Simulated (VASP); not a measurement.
These are revTPSS meta-GGA, VASP's PBE PAW potentials (set 64) (plane waves; VASP) values and carry that method's errors.

The input files of a VASP run:

**POSCAR**
```
KI
1.0
  0.0000000000   3.6589880184   3.6589880184
  3.6589880184   0.0000000000   3.6589880184
  3.6589880184   3.6589880184   0.0000000000
K I
1 1
Direct
  0.0000000000   0.0000000000   0.0000000000
  0.5000000000   0.5000000000   0.5000000000
```

INCAR:
```
SYSTEM = KI
PREC = Accurate
ENCUT = 520
EDIFF = 1E-7
NELM = 100
ALGO = Normal
LREAL = .FALSE.
LASPH = .TRUE.
ISMEAR = 0
SIGMA = 0.05
METAGGA = RTPSS
LMIXTAU = .TRUE.
LMAXMIX = 4
LWAVE = .FALSE.
LCHARG = .FALSE.
ISIF = 2
```

**KPOINTS**
```
kpoints
0
gamma
 7 7 7
```

POTCAR, in this order: K_sv I (PBE.64 set). Program: vasp_std.

Output

### OUTCAR
```
 ion  position               nearest neighbor table
   1  0.000  0.000  0.000-   2 3.66   2 3.66   2 3.66   2 3.66   2 3.66   2 3.66
   2  0.500  0.500  0.500-   1 3.66   1 3.66   1 3.66   1 3.66   1 3.66   1 3.66
  LATTYP: Found a face centered cubic cell.
 ALAT       =     7.3179760368
 Subroutine PRICEL returns:
 Original cell was already a primitive cell.
 Subroutine GETGRP returns: Found 48 space group operations
The static configuration has the point symmetry O_h .
The dynamic configuration has the point symmetry O_h .
 Subroutine INISYM returns: Found 48 space group operations
 Subroutine IBZKPT returns following result:
 Found     20 irreducible k-points:

 Following reciprocal coordinates:
            Coordinates               Weight
  0.000000  0.000000  0.000000      1.000000
  0.142857  0.000000  0.000000      8.000000
  0.285714  0.000000  0.000000      8.000000
  0.428571  0.000000  0.000000      8.000000
  0.142857  0.142857  0.000000      6.000000
  0.285714  0.142857  0.000000     24.000000
  0.428571  0.142857  0.000000     24.000000
 -0.428571  0.142857  0.000000     24.000000
 -0.285714  0.142857  0.000000     24.000000
 -0.142857  0.142857  0.000000     12.000000
  0.285714  0.285714  0.000000      6.000000
  0.428571  0.285714  0.000000     24.000000
 -0.428571  0.285714  0.000000     24.000000
 -0.285714  0.285714  0.000000     12.000000
  0.428571  0.428571  0.000000      6.000000
 -0.428571  0.428571  0.000000     12.000000
  0.428571  0.285714  0.142857     24.000000
 -0.428571  0.285714  0.142857     48.000000
 -0.428571  0.428571  0.142857     24.000000
 -0.285714  0.428571  0.142857     24.000000
   k-points           NKPTS =     20   k-points in BZ     NKDIM =     20   number of bands    NBANDS=     12
   number of dos      NEDOS =    301   number of ions     NIONS =      2
   total plane-waves  NPLWV =  64000
   dimension x,y,z NGX =    40 NGY =   40 NGZ =   40
   dimension x,y,z NGXF=    80 NGYF=   80 NGZF=   80
   ions per type =               1   1
   PREC   = accura    normal or accurate (medium, high low for compatibility)
   ISTART =      0    job   : 0-new  1-cont  2-samecut
   ICHARG =      2    charge: 1-file 2-atom 10-const
   ISPIN  =      1    spin polarized calculation?
   LNONCOLLINEAR =      F non collinear calculations
   LSORBIT =      F    spin-orbit coupling
   INIWAV =      1    electr: 0-lowe 1-rand  2-diag
   ENCUT  =  520.0 eV  38.22 Ry    6.18 a.u.   9.62  9.62  9.62*2*pi/ulx,y,z
   NELM   =    100;   NELMIN=  2; NELMDL= -5     # of ELM steps
   EDIFF  = 0.1E-06   stopping-criterion for ELM
   LREAL  =      F    real-space projection
   NLSPLINE    = F    spline interpolate recip. space projectors
   LMAXMIX     =    4 max onsite mixed and CHGCAR
   VOSKOWN=      0    Vosko Wilk Nusair interpolation
   EDIFFG = 0.1E-05   stopping-criterion for IOM
   NSW    =      0    number of steps for IOM
   NBLOCK =      1;   KBLOCK =      1    inner block; outer block
   IBRION =     -1    ionic relax: 0-MD 1-quasi-New 2-CG
   NFREE  =      0    steps in history (QN), initial steepest desc. (CG)
   ISIF   =      2    stress and relaxation
   ISYM   =      2    0-nonsym 1-usesym 2-fastsym
   TEIN   =    0.0    initial temperature
   TEBEG  =    0.0;   TEEND  =   0.0 temperature during run
   SMASS  =  -3.00    Nose mass-parameter (am)
   PSTRESS=    0.0 pullay stress
   NELECT =      16.0000    total number of electrons
   EFERMI =   0.00;   METHOD = LEGACY
   ISMEAR =     0;   SIGMA  =   0.05  broadening in eV -4-tet -1-fermi 0-gaus
   IALGO  =     38    algorithm
   LDIAG  =      T    sub-space diagonalisation (order eigenvalues)
   IMIX   =      4    mixing-type and parameters
     AMIX     =   0.40;   BMIX     =  1.00
     AMIX_MAG =   1.60;   BMIX_MAG =  1.00
...
```

File OSZICAR:
```
       N       E                     dE             d eps       ncg     rms          rms(c)
DAV:   1     0.306830471053E+03    0.30683E+03   -0.16977E+05   480   0.729E+05
DAV:   2     0.800745259987E+02   -0.22676E+03   -0.21170E+03   960   0.136E+03
DAV:   3    -0.481811740428E+03   -0.56189E+03   -0.56014E+03   900   0.301E+02
DAV:   4     0.183052282242E+02    0.50012E+03   -0.31281E+02   960   0.238E+02
DAV:   5    -0.180423370875E+02   -0.36348E+02   -0.40499E+02   776   0.360E+01    0.129E+02
DAV:   6     0.147152190511E+02    0.32758E+02   -0.20760E+02   652   0.192E+02    0.496E+01
DAV:   7     0.138229750647E+02   -0.89224E+00   -0.31333E+00   596   0.137E+01    0.339E+01
DAV:   8     0.139715902607E+02    0.14862E+00   -0.21802E-01   616   0.554E+00    0.282E+01
DAV:   9     0.138891692403E+02   -0.82421E-01   -0.16481E-01   584   0.323E+00    0.109E+01
DAV:  10     0.138598759421E+02   -0.29293E-01   -0.51409E-02   900   0.196E+00    0.303E+00
DAV:  11     0.138333749175E+02   -0.26501E-01   -0.13047E-02   580   0.149E+00    0.607E-01
DAV:  12     0.138195633158E+02   -0.13812E-01   -0.44118E-02   700   0.236E+00    0.139E+00
DAV:  13     0.138140047522E+02   -0.55586E-02   -0.18388E-03   568   0.521E-01    0.835E-01
DAV:  14     0.138110692163E+02   -0.29355E-02   -0.28985E-03   676   0.532E-01    0.970E-02
DAV:  15     0.138097041442E+02   -0.13651E-02   -0.11507E-03   788   0.369E-01    0.629E-02
DAV:  16     0.138097081621E+02    0.40179E-05   -0.21696E-05   588   0.414E-02    0.493E-02
DAV:  17     0.138097113139E+02    0.31518E-05   -0.47506E-07   636   0.779E-03    0.508E-02
DAV:  18     0.138096844007E+02   -0.26913E-04   -0.14442E-04   840   0.113E-01    0.885E-03
DAV:  19     0.138096830423E+02   -0.13584E-05   -0.45622E-06   772   0.265E-02    0.703E-03
DAV:  20     0.138096831291E+02    0.86812E-07   -0.34092E-06   828   0.229E-02    0.110E-02
DAV:  21     0.138096814814E+02   -0.16478E-05   -0.20510E-06   532   0.203E-02    0.672E-03
DAV:  22     0.138096815293E+02    0.47923E-07   -0.43306E-07   760   0.577E-03
   1 F= 0.13809682E+02 E0= 0.13809682E+02  d E =-.460474E-15
```

File OUTCAR:
```
------------------------ aborting loop because EDIFF is reached ----------------------------------------
  FORCE on cell =-STRESS in cart. coord.  units (eV):
  Direction    XX          YY          ZZ          XY          YZ          ZX
  --------------------------------------------------------------------------------------
  Total       -0.3183296     -0.3183296     -0.3183296      0.0000000      0.0000000     -0.0000000
  in kB       -5.2056461     -5.2056461     -5.2056461      0.0000000      0.0000000     -0.0000000
  external PRESSURE =      -5.2056461 kB  Pullay stress =       0.0000000 kB
  volume of cell :       97.97
      direct lattice vectors                 reciprocal lattice vectors
     0.000000000  3.658988018  3.658988018    -0.136649805  0.136649805  0.136649805
     3.658988018  0.000000000  3.658988018     0.136649805 -0.136649805  0.136649805
     3.658988018  3.658988018  0.000000000     0.136649805  0.136649805 -0.136649805
  FREE ENERGIE OF THE ION-ELECTRON SYSTEM (eV)
  ---------------------------------------------------
  free  energy   TOTEN  =        13.8096815293 eV

  energy  without entropy=       13.8096815293  energy(sigma->0) =       13.80968153
```
(Selected blocks of OUTCAR.)

OUTCAR:
```
 val. band max:       -1.0638777486   @ k =   0.0000   0.0000   0.0000

 cond. band min:       3.0872741408   @ k =   0.0000   0.0000   0.0000


 Fermi energy:        -0.8040360629

 k-point     1 :       0.0000    0.0000    0.0000
  band No.  band energies     occupation
      1     -30.3010      2.00000
      2     -13.2762      2.00000
      3     -13.2762      2.00000
      4     -13.2762      2.00000
      5     -11.4866      2.00000
      6      -1.0639      2.00000
      7      -1.0639      2.00000
      8      -1.0639      2.00000
      9       3.0873      0.00000
     10       5.8136      0.00000
     11       5.8136      0.00000
     12       5.8136      0.00000

 k-point     2 :       0.1429    0.0000    0.0000
  band No.  band energies     occupation
      1     -30.3008      2.00000
      2     -13.2925      2.00000
      3     -13.2765      2.00000
      4     -13.2765      2.00000
      5     -11.4524      2.00000
      6      -1.3196      2.00000
      7      -1.1150      2.00000
      8      -1.1150      2.00000
      9       3.5113      0.00000
     10       5.6932      0.00000
     11       6.0146      0.00000
     12       6.0146      0.00000

 k-point     3 :       0.2857    0.0000    0.0000
  band No.  band energies     occupation
      1     -30.3004      2.00000
      2     -13.3274      2.00000
      3     -13.2771      2.00000
      4     -13.2771      2.00000
      5     -11.3763      2.00000
      6      -1.7888      2.00000
      7      -1.2244      2.00000
      8      -1.2244      2.00000
      9       4.2746      0.00000
     10       5.8375      0.00000
     11       6.5135      0.00000
     12       6.5135      0.00000

 k-point     4 :       0.4286    0.0000    0.0000
  band No.  band energies     occupation
      1     -30.3000      2.00000
      2     -13.3538      2.00000
      3     -13.2777      2.00000
      4     -13.2777      2.00000
      5     -11.3162      2.00000
      6      -2.1016      2.00000
...
```

Unless said otherwise, spin-orbit coupling is left out, though it shifts the bands of the heavy elements here.

The compound is KI in the rock salt structure. This cell is one point of a volume scan, at 1.06 of the reference volume.
